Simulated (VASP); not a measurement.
A 63-atom supercell of GaP (zinc blende) holds P vacancy in charge state -2. It is relaxed twice, with the total moment held at 1 and at 3 μB. Level of theory: PBE GGA, VASP's PBE PAW potentials (set 64) (plane waves; VASP 6.6.1). Numerical set-up: PREC = Normal, LREAL = Auto, ISYM = 0, NELECT = 253.0, EDIFF = 1E-5, 400 eV cut-off, 1×1×1 Γ-centred mesh, Gaussian smearing of 0.050 eV, potentials Ga P.

The cell is charged, with a uniform compensating background. The supercell is sampled at Γ alone, which is coarse: total energies, pressure and levels can be off, energies of defects by several tenths of an eV.

Which spin state lies lower, and by how much?

The state with 1 μB lies lower, by 0.27 eV.

The cell is a supercell with a defect, built from GaP (zinc blende).
